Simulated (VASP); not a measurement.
```xyz
2
Lattice="0.0000 2.7055 2.7055 2.7055 0.0000 2.7055 2.7055 2.7055 0.0000" Properties=species:S:1:pos:R:3 pbc="T T T"
Zn     1.3527     1.3527     1.3527
Ni     0.0000     0.0000     0.0000
```
Starting moments (μB, in the order of the record's atoms Zn Ni): 0.0 2.0.

These are r2SCAN meta-GGA, VASP's PBE PAW potentials (set 64) (plane waves; VASP) values and carry that method's errors. Run with 400 eV cut-off, 11×11×11 Γ-centred mesh, first-order Methfessel-Paxton smearing of 0.10 eV, potentials Zn Ni.

Energy and stress use the plane-wave basis of the starting cell.

**Question.** The ions, cell shape and volume are relaxed. What does this cell relax into?

**Answer.** 
```xyz
2
Lattice="0.0000 2.6318 2.6318 2.6318 0.0000 2.6318 2.6318 2.6318 0.0000" Properties=species:S:1:pos:R:3 pbc="T T T"
Zn     1.3159     1.3159     1.3159
Ni     0.0000     0.0000     0.0000
```
Space group F-43m (216), at a tolerance of 0.03 Å. The cell ends with 0.00 μB, on the sites 0.00 0.00 μB.

**Question.** How do energy and volume change from the first to the last step?

**Answer.** The energy (σ→0) changes by -26.3 meV/atom and the volume by -7.9 %, in 3 ionic steps.

This zincblende-type ZnNi cell is best taken as hypothetical, though it starts from an entry (F-43m) of the Crystallography Open Database: the known equiatomic alloy has the denser CsCl-type or tetragonal CuAu-type structure. This run relaxes it. Symmetry was kept, so distortions that lower it aren't found.
